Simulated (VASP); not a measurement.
Input:

```xyz
3
Lattice="0.0000 2.5550 2.5550 2.5550 0.0000 2.5550 2.5550 2.5550 0.0000" Properties=species:S:1:pos:R:3 pbc="T T T"
Ca     0.0000     0.0000     0.0000
F      1.2775     1.2775     1.2775
F      3.8325     3.8325     3.8325
```

All values below come from PBE GGA, VASP's PBE PAW potentials (set 64) (plane waves; VASP). Numerical set-up: 620 eV cut-off, 8×8×8 Γ-centred mesh, Gaussian smearing of 0.050 eV, potentials Ca_sv F.

Energy and stress use the plane-wave basis of the starting cell.

Q: The ions, cell shape and volume at an external pressure of 45.0 GPa are relaxed. Predict the relaxed structure.

A: 
```xyz
3
Lattice="0.0000 2.4989 2.4989 2.4989 0.0000 2.4989 2.4989 2.4989 0.0000" Properties=species:S:1:pos:R:3 pbc="T T T"
Ca     2.4989     0.0000     2.4989
F      1.2494     1.2494     1.2494
F      3.7483     3.7483     3.7483
```
Space group Fm-3m (225), at a tolerance of 0.03 Å.

Q: How do energy and volume change from the first to the last step?

A: The energy (σ→0) changes by +165.9 meV/atom and the volume by -6.4 %, in 4 ionic steps.

```csv
step,E(σ→0) (eV),max force (eV/Å),pressure (GPa),volume (Å³)
1,-16.6712,0.000,29.98,33.36
2,-15.2317,0.000,71.36,28.57
3,-16.1851,0.000,44.66,31.25
4,-16.1735,0.000,44.97,31.21
```

The compound is CaF2 in the fluorite structure. This run relaxes it under an external pressure of 45 GPa, where fluorite is no longer the stable phase: CaF2 turns to the denser cotunnite structure (Pnma) at a much lower pressure. Symmetry was kept, so distortions that lower it aren't found.
